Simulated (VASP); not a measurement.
Level of theory: PBE GGA, VASP's PBE PAW potentials (set 64) (plane waves; VASP).

VASP ran on this input.

INCAR:
```
SYSTEM=MnAs
PREC=Accurate; ENCUT=400; LREAL=.FALSE.
LASPH=.TRUE.
EDIFF=1E-6; NELM=100; ALGO=Normal
LMAXMIX=4
ISMEAR=0; SIGMA=0.05
GGA=PE
MAGMOM=2.9 -2.9 2.9 -2.9 0.0 0.0 0.0 0.0
ISPIN=2
ISIF=2
LWAVE=.FALSE.; LCHARG=.FALSE.; LORBIT=11
```

### KPOINTS
```
K-points
0
Gamma
  5 10 6
0 0 0
```

**POSCAR**
```
MnAs
12.6310660
  0.2886751763  -0.4999999975   0.0000000000
  0.1443375881   0.2499999987   0.0000000000
  0.0000000000   0.0000000000   0.4351626130
Mn As
4 4
Cartesian
  0.0000000000   0.0000000000   0.2175813065
  0.1443375882  -0.2499999987   0.2175813065
  0.0000000000   0.0000000000   0.4351626130
  0.1443375882  -0.2499999987   0.4351626130
  0.1443375882   0.0833334996   0.1087906532
  0.2886751763  -0.1666664992   0.1087906532
  0.1443375882  -0.0833334996   0.3263719597
  0.2886751763  -0.3333334983   0.3263719597
```

POTCAR, in this order: Mn_pv As (PBE.64 set). Program: vasp_std.

The resulting files:

**OSZICAR**
```
       N       E                     dE             d eps       ncg     rms          rms(c)
DAV:   1     0.715817203374E+03    0.71582E+03   -0.34521E+04 14464   0.155E+03
DAV:   2     0.105025749329E+02   -0.70531E+03   -0.69009E+03 12802   0.466E+02
DAV:   3    -0.583592247945E+02   -0.68862E+02   -0.66974E+02 16529   0.141E+02
DAV:   4    -0.614921472520E+02   -0.31329E+01   -0.30750E+01 14862   0.273E+01
DAV:   5    -0.615608540209E+02   -0.68707E-01   -0.68422E-01 15381   0.457E+00    0.253E+01
DAV:   6    -0.637620341150E+02   -0.22012E+01   -0.15567E+02 16238   0.778E+01    0.292E+01
DAV:   7    -0.560715736530E+02    0.76905E+01   -0.58931E+01 15994   0.533E+01    0.705E+00
DAV:   8    -0.563661470531E+02   -0.29457E+00   -0.32179E+00 14854   0.750E+00    0.429E+00
DAV:   9    -0.563278146099E+02    0.38332E-01   -0.56055E-01 16609   0.493E+00    0.174E+00
DAV:  10    -0.563413312982E+02   -0.13517E-01   -0.57696E-02 14677   0.119E+00    0.810E-01
DAV:  11    -0.563453845572E+02   -0.40533E-02   -0.18640E-02 13577   0.837E-01    0.242E-01
DAV:  12    -0.563455794708E+02   -0.19491E-03   -0.13715E-03 15899   0.181E-01    0.845E-02
DAV:  13    -0.563455212295E+02    0.58241E-04   -0.42333E-04 16871   0.749E-02    0.345E-02
DAV:  14    -0.563455388363E+02   -0.17607E-04   -0.57061E-05 12215   0.320E-02    0.141E-02
DAV:  15    -0.563455374953E+02    0.13410E-05   -0.41989E-06 13332   0.110E-02    0.665E-03
DAV:  16    -0.563455361881E+02    0.13072E-05   -0.16840E-06  8343   0.618E-03    0.231E-03
DAV:  17    -0.563455361591E+02    0.28953E-07   -0.34338E-07  7235   0.344E-03
   1 F= -.56345536E+02 E0= -.56342030E+02  d E =-.701148E-02  mag=     0.0000
```

File OUTCAR:
```
------------------------ aborting loop because EDIFF is reached ----------------------------------------
  FORCE on cell =-STRESS in cart. coord.  units (eV):
  Direction    XX          YY          ZZ          XY          YZ          ZX
  --------------------------------------------------------------------------------------
  Total       -0.2643807     -1.0205363     -0.5217142     -0.6548501      0.0000000      0.0000000
  in kB       -3.3464879    -12.9177833     -6.6037743     -8.2889870      0.0000000      0.0000000
  external PRESSURE =      -7.6226818 kB  Pullay stress =       0.0000000 kB
  volume of cell :      126.58
      direct lattice vectors                 reciprocal lattice vectors
     3.646275205 -6.315532968  0.000000000     0.137126238 -0.079169882  0.000000000
     1.823137602  3.157766484  0.000000000     0.274252475  0.158339764  0.000000000
     0.000000000  0.000000000  5.496567685     0.000000000  0.000000000  0.181931718
 POSITION                                       TOTAL-FORCE (eV/Angst)
 -----------------------------------------------------------------------------------
      0.00000      0.00000      2.74828        -0.000000     -0.000000     -0.000000
      1.82314     -3.15777      2.74828        -0.000000     -0.000000     -0.000000
      0.00000      0.00000      0.00000        -0.000000     -0.000000      0.000000
      1.82314     -3.15777      0.00000        -0.000000     -0.000000      0.000000
      1.82314      1.05259      1.37414        -0.042885      0.024760      0.000000
      3.64628     -2.10518      1.37414        -0.042885      0.024760      0.000000
      1.82314     -1.05259      4.12243         0.042885     -0.024760      0.000000
      3.64628     -4.21036      4.12243         0.042885     -0.024760      0.000000
 -----------------------------------------------------------------------------------
    total drift:                                0.000000     -0.000000      0.000000
  FREE ENERGIE OF THE ION-ELECTRON SYSTEM (eV)
  ---------------------------------------------------
  free  energy   TOTEN  =       -56.3455361591 eV

  energy  without entropy=      -56.3385246818  energy(sigma->0) =      -56.34203042

 total charge

# of ion       s       p       d       tot
------------------------------------------
    1        0.290   6.269   5.130  11.689
    2        0.290   6.269   5.130  11.689
    3        0.290   6.269   5.130  11.689
    4        0.290   6.269   5.130  11.689
    5        1.210   1.543   0.063   2.816
    6        1.210   1.543   0.063   2.816
    7        1.210   1.543   0.063   2.816
    8        1.210   1.543   0.063   2.816
--------------------------------------------------
tot          5.998  31.250  20.772  58.020

 magnetization (x)

# of ion       s       p       d       tot
------------------------------------------
    1        0.016   0.018   2.749   2.782
    2       -0.016  -0.018  -2.749  -2.782
    3        0.016   0.018   2.749   2.782
    4       -0.016  -0.018  -2.749  -2.782
    5        0.002  -0.026   0.002  -0.022
    6       -0.002   0.026  -0.002   0.022
    7       -0.002   0.026  -0.002   0.022
    8        0.002  -0.026   0.002  -0.022
--------------------------------------------------
tot          0.000   0.000   0.000   0.000
```
(Selected blocks of OUTCAR.)

The compound is MnAs in the NiAs type structure. This is a single-point run of an antiferromagnetic stripe order, with moments alternating in the plane and parallel along c; MnAs itself is a ferromagnet at low temperature. The hexagonal cell was not relaxed in this order, so anisotropic stress and small forces on As remain.
